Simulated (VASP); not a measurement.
# AgAu (P4/mmm) in VASP: single point with r2SCAN

Aim: the single point of AgAu with r2SCAN.

Program: VASP 6.6.1. These are calculated values, not measurements. Logs are shortened: lines on timing, memory, paths and dates and some standing lists are left out, and cuts for length are marked.

## Step 1: The cell of the first run

Symmetry: P4/mmm, No. 123, tetragonal system. The conventional cell has a = 2.914 Å, b = 2.914 Å, c = 4.121 Å, α = 90.00°, β = 90.00°, γ = 90.00°. Ag (site symmetry 4/mmm) has 4 Ag at 2.91 Å and 8 Au at 2.91 Å within 3.8 Å. Within 3.8 Å of Au (site symmetry 4/mmm) lie 8 Ag at 2.91 Å and 4 Au at 2.91 Å.

## Step 2: Single point, r2SCAN

POSCAR

```
AgAu
1.0
    4.1207962891      0.0000000000      0.0000000000
    0.0000000000      4.1207962891      0.0000000000
    0.0000000000      0.0000000000      4.1207962891
Ag Au
2 2
Direct
    0.0000000000      0.0000000000      0.0000000000
    0.0000000000      0.5000000000      0.5000000000
    0.5000000000      0.0000000000      0.5000000000
    0.5000000000      0.5000000000      0.0000000000
```

INCAR.step1

```
SYSTEM = AgAu
PREC = Accurate ; ENCUT = 520
ISMEAR = 0 ; SIGMA = 0.05
LREAL = .False. ; LASPH = .True.
NELM = 60 ; NBANDS = 30
GGA = PE ; ALGO = Normal
EDIFF = 1E-4 ; LWAVE = .True.
LCHARG = .False.
```

INCAR.step2

```
SYSTEM = AgAu
PREC = Accurate ; ENCUT = 520
EDIFF = 1E-6 ; ISMEAR = 0
SIGMA = 0.05 ; LREAL = .False.
LASPH = .True. ; NELM = 60
ALGO = Normal ; ISIF = 2
LWAVE = .False. ; LCHARG = .True.
METAGGA = R2SCAN ; LMIXTAU = .True.
LELF = .True. ; LVHAR = .True.
NBANDS = 30 ; ISTART = 1
```

KPOINTS

```
Automatic mesh
0
Gamma
  5 5 5
  0 0 0
```

Potentials or basis: VASP PAW PBE potentials, release 64 (Ag, Au).

On the command line:

```bash
$ cat potpaw_PBE.64/Ag/POTCAR potpaw_PBE.64/Au/POTCAR > POTCAR
$ cp INCAR.step1 INCAR
$ mpirun -np 1 vasp_std > vasp.out
$ cp INCAR.step2 INCAR
$ mpirun -np 1 vasp_std > vasp.out
```

OUTCAR:

```text
SYSTEM = AgAu
   PREC = Accurate
   ENCUT = 520
   EDIFF = 1E-6
   ISMEAR = 0
   LREAL = .False.
   LASPH = .True.
   NELM = 60
   ISIF = 2
   METAGGA = R2SCAN
   ISTART = 1

 ion  position               nearest neighbor table
   1  0.000  0.000  0.000-   2 2.91   3 2.91   4 2.91   2 2.91   3 2.91   2 2.91   4 2.91   2 2.91
                             3 2.91   4 2.91   3 2.91   4 2.91
   2  0.000  0.500  0.500-   1 2.91   3 2.91   4 2.91   1 2.91   4 2.91   1 2.91   3 2.91   1 2.91
                             3 2.91   4 2.91   4 2.91   3 2.91
   3  0.500  0.000  0.500-   1 2.91   2 2.91   4 2.91   1 2.91   4 2.91   2 2.91   4 2.91   4 2.91
                             1 2.91   2 2.91   1 2.91   2 2.91
   4  0.500  0.500  0.000-   1 2.91   2 2.91   3 2.91   2 2.91   3 2.91   1 2.91   3 2.91   3 2.91
                             1 2.91   2 2.91   2 2.91   1 2.91

  LATTYP: Found a simple cubic cell.
 ALAT       =     4.1207962891

  Lattice vectors:

 A1 = (   4.1207962891,   0.0000000000,   0.0000000000)
 A2 = (   0.0000000000,   4.1207962891,   0.0000000000)
 A3 = (   0.0000000000,   0.0000000000,   4.1207962891)

Analysis of symmetry for initial positions (statically):
=====================================================================
 Subroutine PRICEL returns following result:

  LATTYP: Found a simple tetragonal cell.
 ALAT       =     2.9138429999
 C/A-ratio  =     1.4142135624

  Lattice vectors:

 A1 = (   0.0000000000,   2.0603981446,  -2.0603981446)
 A2 = (   0.0000000000,   2.0603981446,   2.0603981446)
 A3 = (   4.1207962891,   0.0000000000,   0.0000000000)

   2 primitive cells build up your supercell.

 Routine SETGRP: Setting up the symmetry group for a
 simple cubic supercell.

 Subroutine GETGRP returns: Found 16 space group operations
 (whereof 16 operations were pure point group operations)
 out of a pool of 48 trial point group operations.

The static configuration has the point symmetry D_4h.

Analysis of symmetry for dynamics (positions and initial velocities):
=====================================================================
 Subroutine PRICEL returns following result:

  LATTYP: Found a simple tetragonal cell.
 ALAT       =     2.9138429999
 C/A-ratio  =     1.4142135624

  Lattice vectors:

 A1 = (   0.0000000000,   2.0603981446,  -2.0603981446)
 A2 = (   0.0000000000,   2.0603981446,   2.0603981446)
 A3 = (   4.1207962891,   0.0000000000,   0.0000000000)

   2 primitive cells build up your supercell.

 Routine SETGRP: Setting up the symmetry group for a
 simple cubic supercell.

 Subroutine GETGRP returns: Found 16 space group operations
 (whereof 16 operations were pure point group operations)
 out of a pool of 48 trial point group operations.

The dynamic configuration has the point symmetry D_4h.

 Subroutine INISYM returns: Found 16 space group operations
 (whereof 16 operations are pure point group operations),
 and found     2 'primitive' translations

----------------------------------------------------------------------------------------

                                     Primitive cell

  volume of cell :      34.9875

  direct lattice vectors                    reciprocal lattice vectors
     0.000000000  2.060398145 -2.060398145     0.000000000  0.242671544 -0.242671544
     0.000000000  2.060398145  2.060398145     0.000000000  0.242671544  0.242671544
     4.120796289  0.000000000  0.000000000     0.242671544  0.000000000  0.000000000

  length of vectors
     2.913843000  2.913843000  4.120796289     0.343189389  0.343189389  0.242671544

  position of ions in fractional coordinates (direct lattice)
     0.000000000  0.000000000  0.000000000
     0.500000000  0.500000000  0.500000000

  ion indices of the primitive-cell ions
   primitive index   ion index
                 1           1
                 2           3

----------------------------------------------------------------------------------------

 KPOINTS: Automatic mesh

Automatic generation of k-mesh.
 Grid dimensions read from file:
 generate k-points for:    5    5    5

 Generating k-lattice:

  Cartesian coordinates                     Fractional coordinates (reciprocal lattice)
     0.048534309  0.000000000  0.000000000     0.200000000  0.000000000  0.000000000
     0.000000000  0.048534309  0.000000000     0.000000000  0.200000000  0.000000000
     0.000000000  0.000000000  0.048534309     0.000000000  0.000000000  0.200000000

  Length of vectors
     0.048534309  0.048534309  0.048534309

  Shift w.r.t. Gamma in fractional coordinates (k-lattice)
     0.000000000  0.000000000  0.000000000

 Subroutine IBZKPT returns following result:
 ===========================================

 Found     18 irreducible k-points:

 Following reciprocal coordinates:
            Coordinates               Weight
  0.000000  0.000000  0.000000      1.000000
  0.200000  0.000000  0.000000      2.000000
  0.000000  0.200000  0.000000      4.000000
  0.400000  0.000000  0.000000      2.000000
  0.000000  0.400000  0.000000      4.000000
  0.200000  0.200000  0.000000      8.000000
[... 10 lines left out ...]
  0.200000  0.400000  0.400000      8.000000
  0.400000  0.400000  0.400000      8.000000
   k-points           NKPTS =     18   k-points in BZ     NKDIM =     18   number of bands    NBANDS=     30
   number of dos      NEDOS =    301   number of ions     NIONS =      4
   total plane-waves  NPLWV =  32768
   dimension x,y,z NGX =    32 NGY =   32 NGZ =   32
   dimension x,y,z NGXF=    64 NGYF=   64 NGZF=   64
   ions per type =               2   2
   NGX,Y,Z   is equivalent  to a cutoff of  12.91, 12.91, 12.91 a.u.
   NGXF,Y,Z  is equivalent  to a cutoff of  25.82, 25.82, 25.82 a.u.
 SYSTEM =  AgAu
   PREC   = accura    normal or accurate (medium, high low for compatibility)
   ISTART =      1    job   : 0-new  1-cont  2-samecut
   ICHARG =      0    charge: 1-file 2-atom 10-const
   ISPIN  =      1    spin polarized calculation?
   LNONCOLLINEAR =      F non collinear calculations
   LSORBIT =      F    spin-orbit coupling
   LASPH  =      T    aspherical Exc in radial PAW
   ENCUT  =  520.0 eV  38.22 Ry    6.18 a.u.   7.66  7.66  7.66*2*pi/ulx,y,z
   NELM   =     60;   NELMIN=  2; NELMDL=  0     # of ELM steps
   EDIFF  = 0.1E-05   stopping-criterion for ELM
   LREAL  =      F    real-space projection
   EDIFFG = 0.1E-04   stopping-criterion for IOM
   NSW    =      0    number of steps for IOM
   IBRION =     -1    ionic relax: 0-MD 1-quasi-New 2-CG
   NFREE  =      0    steps in history (QN), initial steepest desc. (CG)
   ISIF   =      2    stress and relaxation
   ISYM   =      2    0-nonsym 1-usesym 2-fastsym
   POTIM  = 0.5000    time-step for ionic-motion
   TEBEG  =    0.0;   TEEND  =   0.0 temperature during run
   PSTRESS=    0.0 pullay stress
   NELECT =      44.0000    total number of electrons
   NUPDOWN=      -1.0000    fix difference up-down
   EMIN   =  10.00;   EMAX   =-10.00  energy-range for DOS
   EFERMI =   0.00;   METHOD = LEGACY
   ISMEAR =     0;   SIGMA  =   0.05  broadening in eV -4-tet -1-fermi 0-gaus
   EFERMI_NEDOS =   21; number of points for ismear=-14 and -15
   IALGO  =     38    algorithm
   IMIX   =      4    mixing-type and parameters
     AMIX     =   0.40;   BMIX     =  1.00
     AMIX_MAG =   1.60;   BMIX_MAG =  1.00
  volume/ion in A,a.u.               =      17.49       118.05
  Fermi-wavevector in a.u.,A,eV,Ry     =   1.402527  2.650392 26.763777  1.967082
  Thomas-Fermi vector in A             =   2.525280
   LORBIT       =      0    0 simple, 1 ext, 2 COOP (PROOUT), +10 PAW based schemes
   METAGGA = R2SCAN    functional components
   LHFCALC =     F    Hartree Fock is set to
   AEXX    =    0.0000 exact exchange contribution
   IVDW    =     0    specifies the selected vdW correction
   LEPSILON=     F    determine dielectric tensor
   LRPA    =     F    only Hartree local field effects (RPA)
 non-spin polarized calculation
 Gauss-broadening in eV      SIGMA  =   0.05
  energy-cutoff  :      520.00
  volume of cell :       69.98
 maximum number of plane-waves:      1895
 NGX is ok and might be reduce to    32
   NGX = 15   NGY = 15   NGZ = 15

 number of electron      43.9999991 magnetization

 Free energy of the ion-electron system (eV)
  ---------------------------------------------------
  ext. energy  EPLUGINS =         0.00000000
  ---------------------------------------------------
  free energy    TOTEN  =      -144.12679871 eV

  energy without entropy =     -144.12329805  energy(sigma->0) =     -144.12504838

 E-fermi :   8.3164     XC(G=0): -13.0996

 val. band max:        8.2735838885   @ k =   0.4000   0.4000   0.2000
 cond. band min:       8.3293634564   @ k =   0.2000   0.4000   0.4000
 fundamental gap:      0.0557795679
 Fermi energy:         8.3164400109

 k-point     1 :       0.0000    0.0000    0.0000
  band No.  band energies     occupation
      1      -0.4063      2.00000
      2       1.6686      2.00000
      3       1.6834      2.00000
      4       1.7208      2.00000
      5       1.8409      2.00000
      6       1.8691      2.00000
[... 22 lines left out ...]
     29      19.2031      0.00000
     30      19.2031      0.00000

 k-point     2 :       0.2000    0.0000    0.0000
  band No.  band energies     occupation
      1       0.0005      2.00000
      2       1.8994      2.00000
      3       1.9088      2.00000
      4       1.9524      2.00000
      5       1.9848      2.00000
      6       2.0964      2.00000
[... 22 lines left out ...]
     29      18.2679      0.00000
     30      18.2679      0.00000

 k-point     3 :       0.0000    0.2000    0.0000
  band No.  band energies     occupation
      1       0.0428      2.00000
      2       1.8343      2.00000
      3       1.9303      2.00000
      4       1.9644      2.00000
      5       2.0150      2.00000
      6       2.0736      2.00000
[... 484 lines left out ...]
     29      20.4156      0.00000
     30      21.8409      0.00000

 k-point    18 :       0.4000    0.4000    0.4000
  band No.  band energies     occupation
      1       1.4627      2.00000
      2       1.6222      2.00000
      3       1.9313      2.00000
      4       1.9558      2.00000
      5       3.4198      2.00000
      6       3.4344      2.00000
[... 22 lines left out ...]
     29      23.6784      0.00000
     30      23.6941      0.00000

------------------------ aborting loop because EDIFF is reached ----------------------------------------

  FORCE on cell =-STRESS in cart. coord.  units (eV):
  Direction    XX          YY          ZZ          XY          YZ          ZX
  --------------------------------------------------------------------------------------
  -------------------------------------------------------------------------------------
  Total        0.5858222     -0.1791773     -0.1791773     -0.0000000     -0.0000000      0.0000000
  in kB       13.4132166     -4.1025151     -4.1025151     -0.0000000     -0.0000000      0.0000000
  external PRESSURE =       1.7360622 kB  Pullay stress =       0.0000000 kB

 VOLUME and BASIS-vectors are now :
 -----------------------------------------------------------------------------
  energy-cutoff  :      520.00
  volume of cell :       69.98
      direct lattice vectors                 reciprocal lattice vectors
     4.120796289  0.000000000  0.000000000     0.242671544  0.000000000  0.000000000
     0.000000000  4.120796289  0.000000000     0.000000000  0.242671544  0.000000000
     0.000000000  0.000000000  4.120796289     0.000000000  0.000000000  0.242671544

 POSITION                                       TOTAL-FORCE (eV/Angst)
 -----------------------------------------------------------------------------------
      0.00000      0.00000      0.00000        -0.000000     -0.000000     -0.000000
      0.00000      2.06040      2.06040        -0.000000     -0.000000     -0.000000
      2.06040      0.00000      2.06040         0.000000      0.000000      0.000000
      2.06040      2.06040      0.00000         0.000000      0.000000      0.000000
 -----------------------------------------------------------------------------------
    total drift:                                0.000000     -0.000000     -0.000000

  FREE ENERGIE OF THE ION-ELECTRON SYSTEM (eV)
  ---------------------------------------------------
  free  energy   TOTEN  =      -144.1267987111 eV

  energy  without entropy=     -144.1232980543  energy(sigma->0) =     -144.12504838
```

Wall time 65 s (1 thread of AMD EPYC 9R45 (Zen 5), shared host); peak memory 0.17 GiB.

What came out:

```yaml
Free_energy: -144.1268 eV
Pressure: 0.2 GPa
Band_gap_on_the_k_mesh: zero (bands 22 and 23 overlap by 1.83 eV)
```

Caveat: the PAW data sets were made with another functional, which shifts forces and pressure a little; spin-orbit coupling is left out, which moves the levels of the heavy elements.
